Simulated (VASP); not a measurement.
# Molecules on rock-salt CaO(001), part 2 of 3

Do small molecules bind whole or split on this face, and how strongly? Model: rock-salt CaO(001), 2 x 2, four layers.

VASP 6.6.1, plane waves and PAW; the level of theory is named at each step.

So far: Starting point; Relax the state, PBE; Potential of the state, PBE.

## (4) Relax the state, PBE

State “NH3, whole”: the free atoms relax, with the lowest layers held.

Level: PBE with D3(BJ); plane waves and PAW (Ca_sv, O, N, H).

System, named by how it was started: NH3 on rock-salt CaO(001), 2 x 2, four layers. The cell holds 36 atoms: 16 Ca, 16 O, 1 N and 3 H. Its edges and angles: a = 6.817 Å, b = 6.817 Å, c = 24.504 Å, α = 90.0°, β = 90.0°, γ = 90.0°. It derives from CaO. Vacuum lies along c.

The input, INCAR:

```
SYSTEM = Ca16H3NO16
PREC = Normal
ENCUT = 400
EDIFF = 1E-05
NELM = 120
ISMEAR = 0
SIGMA = 0.05
LREAL = Auto
ALGO = Fast
GGA = PE
IVDW = 12
NBANDS = 160
LASPH = .TRUE.
LORBIT = 11
LWAVE = .FALSE.
LCHARG = .FALSE.
NCORE = 4
IBRION = 2
NSW = 90
ISIF = 2
EDIFFG = -0.04
POTIM = 0.4
MAXMIX = 40
IDIPOL = 3
LDIPOL = .TRUE.
DIPOL = 0.5 0.5 0.463
ISYM = 0
```

The input, POSCAR:

```
Ca16H3NO16
1.0
    6.8165093700      0.0000000000      0.0000000000
    0.0000000000      6.8165093700      0.0000000000
    0.0000000000      0.0000000000     24.5040247410
Ca O N H
16 16 1 3
Selective dynamics
Direct
    0.0000000000      0.0000000000      0.2856673580  F F F
    0.0000000000      0.0000000000      0.4823697380  T T T
    0.0000000000      0.5000000000      0.2856673580  F F F
    0.0000000000      0.5000000000      0.4823697380  T T T
    0.5000000000      0.0000000000      0.2856673580  F F F
    0.5000000000      0.0000000000      0.4823697380  T T T
    0.5000000000      0.5000000000      0.2856673580  F F F
    0.5000000000      0.5000000000      0.4823697380  T T T
    0.2500000000      0.2500000000      0.3840185480  F F F
    0.2500000000      0.2500000000      0.5807209290  T T T
    0.2500000000      0.7500000000      0.3840185480  F F F
    0.2500000000      0.7500000000      0.5807209290  T T T
    0.7500000000      0.2500000000      0.3840185480  F F F
    0.7500000000      0.2500000000      0.5807209290  T T T
    0.7500000000      0.7500000000      0.3840185480  F F F
    0.7500000000      0.7500000000      0.5807209290  T T T
    0.2500000000      0.2500000000      0.2856673580  F F F
    0.2500000000      0.2500000000      0.4823697380  T T T
    0.2500000000      0.7500000000      0.2856673580  F F F
    0.2500000000      0.7500000000      0.4823697380  T T T
    0.7500000000      0.2500000000      0.2856673580  F F F
    0.7500000000      0.2500000000      0.4823697380  T T T
    0.7500000000      0.7500000000      0.2856673580  F F F
    0.7500000000      0.7500000000      0.4823697380  T T T
    0.0000000000      0.0000000000      0.3840185480  F F F
    0.0000000000      0.0000000000      0.5807209290  T T T
    0.0000000000      0.5000000000      0.3840185480  F F F
    0.0000000000      0.5000000000      0.5807209290  T T T
    0.5000000000      0.0000000000      0.3840185480  F F F
    0.5000000000      0.0000000000      0.5807209290  T T T
    0.5000000000      0.5000000000      0.3840185480  F F F
    0.5000000000      0.5000000000      0.5807209290  T T T
    0.2500000000      0.2500000000      0.6847854660  T T T
    0.1453615060      0.1453615060      0.6909602580  T T T
    0.3519299800      0.2231763210      0.7143326420  T T T
    0.2015301140      0.3738674860      0.7038537500  T T T
```

The input, KPOINTS:

```
Automatic mesh
0
Monkhorst-Pack
2 2 1
0 0 0
```

Potentials, in the order of the species: Ca_sv, O, N and H (PBE family, release 64).

Started as:

```sh
$ mpirun -np 4 vasp_std
```

The program printed:

```text
[banner, memory and clock lines left out]
running    4 mpi-ranks, on    1 nodes
[...]
LDA part: xc-table for (Slater+PW92), standard interpolation
 POSCAR, INCAR and KPOINTS ok, starting setup
[...]
entering main loop
       N       E                     dE             d eps       ncg     rms          rms(c)
DAV:   1     0.267236878450E+04    0.26724E+04   -0.11927E+05   776   0.123E+03
DAV:   2     0.469450210099E+02   -0.26254E+04   -0.25721E+04   808   0.409E+02
DAV:   3    -0.237525336142E+03   -0.28447E+03   -0.28259E+03   816   0.121E+02
DAV:   4    -0.257179046563E+03   -0.19654E+02   -0.19596E+02  1008   0.330E+01
[...]
RMM:  17    -0.221211251910E+03   -0.13834E-02   -0.58721E-03  1077   0.120E-01    0.302E-02
RMM:  18    -0.221212439903E+03   -0.11880E-02   -0.28665E-03  1052   0.906E-02    0.217E-02
RMM:  19    -0.221213184186E+03   -0.74428E-03   -0.15597E-03  1033   0.653E-02    0.119E-02
WARNING in EDDRMM: call to ZHEGV failed, returncode =   8  4     20
[...]
WARNING in EDDRMM: call to ZHEGV failed, returncode =   6  3    111
  25 F= -.22817617E+03 E0= -.22817617E+03  d E =-.349211E-02
[...]
WARNING in EDDRMM: call to ZHEGV failed, returncode =   6  3     65
  29 F= -.22817860E+03 E0= -.22817860E+03  d E =-.312980E-03
[...]
WARNING in EDDRMM: call to ZHEGV failed, returncode =   6  3     98
[...]
WARNING in EDDRMM: call to ZHEGV failed, returncode =   8  4     80
  33 F= -.22818082E+03 E0= -.22818082E+03  d E =-.844104E-03
[...]
WARNING in EDDRMM: call to ZHEGV failed, returncode =   6  3    118
  37 F= -.22818230E+03 E0= -.22818230E+03  d E =-.955927E-03
  41 F= -.22818316E+03 E0= -.22818316E+03  d E =-.550627E-03
[...]
WARNING in EDDRMM: call to ZHEGV failed, returncode =   6  3    115
  45 F= -.22818458E+03 E0= -.22818458E+03  d E =-.710246E-03
  49 F= -.22818498E+03 E0= -.22818498E+03  d E =-.327401E-03
  53 F= -.22818533E+03 E0= -.22818533E+03  d E =-.333730E-03
  55 F= -.22818565E+03 E0= -.22818565E+03  d E =-.200355E-03
[...]
WARNING in EDDRMM: call to ZHEGV failed, returncode =   6  3    124
  56 F= -.22818586E+03 E0= -.22818586E+03  d E =-.410082E-03
[...]
reached required accuracy - stopping structural energy minimisation
```

Wall time 12 min (4 MPI ranks of Intel Xeon 6975P-C (Granite Rapids), shared host); peak memory 1.1 GiB.

Parts of OUTCAR (step 4):

```text
 Edisp (eV)   -6.76704

 Edisp (eV)   -6.76675

  Total     -24.51899   -24.54471   -13.63666     0.00288    -0.25627    -0.42554
  in kB     -34.50258   -34.53878   -19.18920     0.00405    -0.36062    -0.59881
  external pressure =      -29.41 kB  Pullay stress =        0.00 kB

 POSITION                                       TOTAL-FORCE (eV/Angst)
 -----------------------------------------------------------------------------------
      0.00000      0.00000      7.00000         0.000136      0.000194      0.089965
      0.01566      0.01011     11.81377        -0.008662     -0.003520     -0.000386
      0.00000      3.40825      7.00000         0.000122     -0.000855      0.089287
      0.01543      3.40841     11.81190        -0.007364      0.000387     -0.001988
      3.40825      0.00000      7.00000        -0.000975      0.000162      0.088748
      3.41401      0.00982     11.81046        -0.000014     -0.006070     -0.006189
      3.40825      3.40825      7.00000        -0.000964     -0.000831      0.087953
      3.41415      3.40865     11.80940        -0.000686      0.003289     -0.011927
      1.70413      1.70413      9.41000         0.009060      0.003883     -0.087187
      1.72722      1.71555     14.24252         0.001014     -0.000151     -0.018213
      1.70413      5.11238      9.41000         0.008255      0.008670     -0.096327
      1.72344      5.11841     14.16764        -0.018258      0.006576     -0.023183
      5.11238      1.70413      9.41000         0.017189      0.003498     -0.095979
      5.12369      1.71359     14.16784         0.013894     -0.008750     -0.023358
[...]
-----------------------------------------------------------------------------------
    total drift:                                0.014384      0.011702      0.018577

  FREE ENERGIE OF THE ION-ELECTRON SYSTEM (eV)
  ---------------------------------------------------
  free  energy   TOTEN  =      -228.1858588773 eV

  energy  without entropy=     -228.1858588773  energy(sigma->0) =     -228.18585888

[... 1 part as in an earlier step ...]

[... 3 further parts left out ...]
[key lines of the parts left out:]
E-fermi :  -0.9354
```

Numbers from this step:

```
energy(sigma→0) of the program : -228.1859 eV
ionic steps                    : 56
```

## (5) Potential of the state, PBE

State “NH3, whole”: a tighter run that also writes the potential.

Level: PBE with D3(BJ); plane waves and PAW (Ca_sv, O, N, H).

The input, INCAR:

```
SYSTEM = Ca16H3NO16
PREC = Normal
ENCUT = 400
EDIFF = 1E-06
NELM = 120
ISMEAR = 0
SIGMA = 0.05
LREAL = Auto
ALGO = Fast
GGA = PE
IVDW = 12
NBANDS = 160
LASPH = .TRUE.
LORBIT = 11
LWAVE = .FALSE.
LCHARG = .FALSE.
NCORE = 4
IDIPOL = 3
LDIPOL = .TRUE.
DIPOL = 0.5 0.5 0.462
LVHAR = .TRUE.
LVACPOTAV = .TRUE.
NEDOS = 1500
```

The input, POSCAR:

```
Ca16H3NO16
1.0
    6.8165093700      0.0000000000      0.0000000000
    0.0000000000      6.8165093700      0.0000000000
    0.0000000000      0.0000000000     24.5040247410
Ca O N H
16 16 1 3
Selective dynamics
Direct
    0.0000000000      0.0000000000      0.2856673580  F F F
    0.0022975291      0.0014825965      0.4821154500  T T T
    0.0000000000      0.5000000000      0.2856673580  F F F
    0.0022636198      0.5000225586      0.4820392697  T T T
    0.5000000000      0.0000000000      0.2856673580  F F F
    0.5008438155      0.0014400086      0.4819805042  T T T
    0.5000000000      0.5000000000      0.2856673580  F F F
    0.5008652540      0.5000577370      0.4819371575  T T T
    0.2500000000      0.2500000000      0.3840185480  F F F
    0.2533874186      0.2516763478      0.5812316730  T T T
    0.2500000000      0.7500000000      0.3840185480  F F F
    0.2528333605      0.7508842623      0.5781759807  T T T
    0.7500000000      0.2500000000      0.3840185480  F F F
    0.7516588725      0.2513875942      0.5781841773  T T T
    0.7500000000      0.7500000000      0.3840185480  F F F
    0.7521053259      0.7509615451      0.5780518637  T T T
    0.2500000000      0.2500000000      0.2856673580  F F F
    0.2514932372      0.2507077657      0.4820932454  T T T
    0.2500000000      0.7500000000      0.2856673580  F F F
    0.2515458022      0.7508668206      0.4824347992  T T T
    0.7500000000      0.2500000000      0.2856673580  F F F
    0.7516126883      0.2507350256      0.4824473224  T T T
    0.7500000000      0.7500000000      0.2856673580  F F F
    0.7518675691      0.7509176232      0.4822272830  T T T
    0.0000000000      0.0000000000      0.3840185480  F F F
    0.0005599025      0.9995795746      0.5791595150  T T T
    0.0000000000      0.5000000000      0.3840185480  F F F
    0.0006835055      0.5026173955      0.5787192223  T T T
    0.5000000000      0.0000000000      0.3840185480  F F F
    0.5036826357      0.9995456319      0.5784701106  T T T
    0.5000000000      0.5000000000      0.3840185480  F F F
    0.5037224747      0.5026863349      0.5782867660  T T T
    0.2303168615      0.2443277150      0.6863511727  T T T
    0.1280879286      0.1370766746      0.6930652577  T T T
    0.3544269665      0.2097197888      0.7076118229  T T T
    0.1760320917      0.3737531914      0.7010957840  T T T
```

KPOINTS is that of step 4.

Started as:

```sh
$ mpirun -np 4 vasp_std
```

The program printed:

```text
[... set-up lines as in an earlier step ...]
 entering main loop
       N       E                     dE             d eps       ncg     rms          rms(c)
DAV:   1     0.265966568603E+04    0.26597E+04   -0.11901E+05   776   0.123E+03
DAV:   2     0.449096006202E+02   -0.26148E+04   -0.25622E+04   800   0.408E+02
DAV:   3    -0.238121790046E+03   -0.28303E+03   -0.28112E+03   824   0.120E+02
DAV:   4    -0.257515647058E+03   -0.19394E+02   -0.19339E+02  1008   0.325E+01
[...]
RMM:  17    -0.221415903529E+03   -0.15185E-02   -0.62250E-03  1246   0.121E-01    0.289E-02
RMM:  18    -0.221416916197E+03   -0.10127E-02   -0.28971E-03  1221   0.899E-02    0.193E-02
RMM:  19    -0.221417604804E+03   -0.68861E-03   -0.15699E-03  1206   0.641E-02    0.125E-02
WARNING in EDDRMM: call to ZHEGV failed, returncode =   8  4     79
RMM:  20    -0.221418135632E+03   -0.53083E-03   -0.78588E-04  1190   0.470E-02    0.127E-02
RMM:  21    -0.221418680194E+03   -0.54456E-03   -0.44874E-04  1198   0.366E-02    0.502E-03
WARNING in EDDRMM: call to ZHEGV failed, returncode =   8  4     54
[...]
RMM:  24    -0.221419094597E+03   -0.37875E-04   -0.82322E-05  1040   0.149E-02    0.250E-03
WARNING in EDDRMM: call to ZHEGV failed, returncode =   6  3     85
 num prob  num prob  num prob WARNING in EDDRMM: call to ZHEGV failed, returncode =   8  4     72
WARNING in EDDRMM: call to ZHEGV failed, returncode =   8  4     74
 num prob  num prob  num prob  num prob  num prob RMM:  25    -0.221419110522E+03   -0.15925E-04   -0.42916E-05  1006   0.111E-02    0.207E-03
WARNING in EDDRMM: call to ZHEGV failed, returncode =   8  4     49
WARNING in EDDRMM: call to ZHEGV failed, returncode =   8  4     67
 num prob  num prob  num prob RMM:  26    -0.221419115350E+03   -0.48277E-05   -0.24622E-05   897   0.849E-03    0.160E-03
 num prob  num prob  num prob  num prob  num prob  num prob  num prob  num prob WARNING in EDDRMM: call to ZHEGV failed, returncode =   6  3    126
RMM:  27    -0.221419117014E+03   -0.16646E-05   -0.16025E-05   775   0.667E-03    0.185E-03
 num prob  num prob  num prob WARNING in EDDRMM: call to ZHEGV failed, returncode =   8  4     17
 num prob  num prob  num prob  num prob  num prob RMM:  28    -0.221419117591E+03   -0.57670E-06   -0.81397E-06   754   0.537E-03
 [... a notice as in an earlier step ...]

   1 F= -.22818587E+03 E0= -.22818587E+03  d E =-.443588E-13
```

The job ended after 59 s (4 MPI ranks; peak memory 0.99 GiB; 3.9 min of CPU time).

From OUTCAR (step 5):

```text
 Edisp (eV)   -6.76675

  Total     -24.59048   -24.61341   -13.72164     0.00254    -0.25513    -0.42712
  in kB     -34.60318   -34.63546   -19.30879     0.00357    -0.35902    -0.60104
  external pressure =      -29.52 kB  Pullay stress =        0.00 kB

 POSITION                                       TOTAL-FORCE (eV/Angst)
 -----------------------------------------------------------------------------------
      0.00000      0.00000      7.00000         0.000346      0.000419      0.091766
      0.01566      0.01011     11.81377        -0.008164     -0.003156      0.004275
      0.00000      3.40825      7.00000         0.000331     -0.000946      0.091154
      0.01543      3.40841     11.81190        -0.007092      0.000431      0.003274
      3.40825      0.00000      7.00000        -0.000861      0.000333      0.090701
      3.41401      0.00982     11.81046        -0.000496     -0.005478      0.000177
      3.40825      3.40825      7.00000        -0.000846     -0.000954      0.089811
      3.41415      3.40865     11.80940        -0.001063      0.002972     -0.004380
      1.70413      1.70413      9.41000         0.009365      0.003959     -0.085171
      1.72722      1.71555     14.24252         0.001311      0.000421     -0.015941
      1.70413      5.11238      9.41000         0.008544      0.008659     -0.093498
      1.72344      5.11841     14.16764        -0.017745      0.006369     -0.018726
      5.11238      1.70413      9.41000         0.017263      0.003638     -0.093194
      5.12369      1.71359     14.16784         0.013041     -0.007905     -0.018950
[...]
-----------------------------------------------------------------------------------
    total drift:                                0.008463      0.010571      0.043206

  FREE ENERGIE OF THE ION-ELECTRON SYSTEM (eV)
  ---------------------------------------------------
  free  energy   TOTEN  =      -228.1858697956 eV

  energy  without entropy=     -228.1858697956  energy(sigma->0) =     -228.18586980

[... 2 parts as in an earlier step ...]

[... 1 further part left out ...]
[key lines of the parts left out:]
E-fermi :  -1.0331
```

Numbers from this step:

```
energy(sigma→0) of the program : -228.1859 eV
```

## (6) Free molecule: NH3, PBE

Each gas relaxes alone in a box.

Level: PBE with D3(BJ); plane waves and PAW (N, H).

System, named by how it was started: H3N (NH3). The cell holds 4 atoms: 1 N and 3 H. Cell: a = 12.000 Å, b = 12.500 Å, c = 12.000 Å, α = 90.0°, β = 90.0°, γ = 90.0°. Vacuum lies along a, b and c.

The input, INCAR:

```
SYSTEM = H3N
PREC = Normal
ENCUT = 400
EDIFF = 1E-05
NELM = 120
ISMEAR = 0
SIGMA = 0.01
LREAL = Auto
ALGO = Normal
GGA = PE
IVDW = 12
NBANDS = 10
LASPH = .TRUE.
LORBIT = 11
LWAVE = .FALSE.
LCHARG = .FALSE.
NCORE = 3
IBRION = 2
NSW = 60
ISIF = 2
EDIFFG = -0.03
POTIM = 0.4
MAXMIX = 40
ISYM = 0
```

The input, POSCAR:

```
H3N
1.0
   12.0000000000      0.0000000000      0.0000000000
    0.0000000000     12.5000000000      0.0000000000
    0.0000000000      0.0000000000     12.0000000000
N H
1 3
Direct
    0.5000000000      0.4812080000      0.5161791700
    0.5000000000      0.5563840000      0.4838208300
    0.5678166700      0.4436160000      0.4838208300
    0.4321833300      0.4436160000      0.4838208300
```

The input, KPOINTS:

```
Automatic mesh
0
Gamma
1 1 1
0 0 0
```

The projector-augmented-wave data sets are N and H (PBE family, release 64).

Started as:

```sh
$ mpirun -np 3 vasp_gam
```

The program printed:

```text
[banner, memory and clock lines left out]
running    3 mpi-ranks, on    1 nodes
[...]
|                                                                             |
|               ----> ADVICE to this user running VASP <----                  |
|                                                                             |
|     You have a (more or less) 'small supercell' and for smaller cells       |
|     it is recommended to use the reciprocal-space projection scheme!        |
|     The real-space optimization is not efficient for small cells and it     |
|     is also less accurate ...                                               |
|     Therefore, set LREAL=.FALSE. in the INCAR file.                         |
|                                                                             |

 LDA part: xc-table for (Slater+PW92), standard interpolation
 POSCAR, INCAR and KPOINTS ok, starting setup
[...]
entering main loop
       N       E                     dE             d eps       ncg     rms          rms(c)
DAV:   1     0.687542542745E+02    0.68754E+02   -0.15367E+03    28   0.311E+02
DAV:   2     0.308196647934E+01   -0.65672E+02   -0.65538E+02    36   0.582E+01
DAV:   3    -0.212918868065E+02   -0.24374E+02   -0.24346E+02    22   0.673E+01
DAV:   4    -0.226171324003E+02   -0.13252E+01   -0.13252E+01    32   0.224E+01
[...]
DAV:  19    -0.195261743888E+02   -0.25680E-04   -0.15769E-06    24   0.631E-03    0.172E-03
DAV:  20    -0.195261856135E+02   -0.11225E-04   -0.31004E-07    24   0.302E-03    0.777E-04
DAV:  21    -0.195261874694E+02   -0.18559E-05   -0.13227E-07    20   0.189E-03
   1 F= -.19547017E+02 E0= -.19547017E+02  d E =-.195470E+02
[... from here on, the cycles between the ionic steps are left out ...]
   2 F= -.19546196E+02 E0= -.19546196E+02  d E =0.820971E-03
   3 F= -.19550004E+02 E0= -.19550004E+02  d E =-.298677E-02
   4 F= -.19550003E+02 E0= -.19550003E+02  d E =-.298565E-02
   5 F= -.19550046E+02 E0= -.19550046E+02  d E =-.432203E-04
 trial-energy change:   -0.000043  1 .order   -0.000051   -0.000064   -0.000039
 step:   2.2886(harm=  2.2886)  dis= 0.00137  next Energy=   -19.550085 (dE=-0.817E-04)
 reached required accuracy - stopping structural energy minimisation
```

The job ended after 16 s (3 MPI ranks; peak memory 0.79 GiB).

OUTCAR, selected parts (step 6):

```text
 Edisp (eV)   -0.02083

 Edisp (eV)   -0.02083

  Total      -0.68931    -0.69249    -0.79172     0.00002    -0.00057     0.00002
  in kB      -0.61356    -0.61639    -0.70471     0.00002    -0.00051     0.00002
  external pressure =       -0.64 kB  Pullay stress =        0.00 kB

 POSITION                                       TOTAL-FORCE (eV/Angst)
 -----------------------------------------------------------------------------------
      6.00000      6.01510      6.19802         0.000016      0.001138     -0.027347
      6.00000      6.96051      5.80455         0.000001     -0.000080      0.009270
      6.81874      5.54234      5.80457         0.000715     -0.000523      0.009040
      5.18126      5.54234      5.80457        -0.000732     -0.000534      0.009037
 -----------------------------------------------------------------------------------
    total drift:                                0.000021      0.001277      0.002963

  FREE ENERGIE OF THE ION-ELECTRON SYSTEM (eV)
  ---------------------------------------------------
  free  energy   TOTEN  =       -19.5500463248 eV

  energy  without entropy=      -19.5500463248  energy(sigma->0) =      -19.55004632

[... 1 part as in an earlier step ...]

[... 3 further parts left out ...]
[key lines of the parts left out:]
E-fermi :  -6.0862
```

This run gave:

* energy(sigma→0) of the program: -19.5500 eV
* ionic steps: 5

(Part 2 of 3 ends here.)

[Lines on the potential files, build, host, timing and source positions are cut from VASP's logs without a mark.]

[Logs are printed without paths, hosts, clocks, repeated set-up lines and the standing remarks that a program may print on its own settings, such as how far it seeks lower states.]

[Hosts, paths, dates, database ids (printed as entryN), source tags and the programs' standing remarks are cut or masked in the printed files.]

[In band tables of VASP the shares of atoms and orbitals are scaled to a sum of 1 inside the atoms' spheres.]
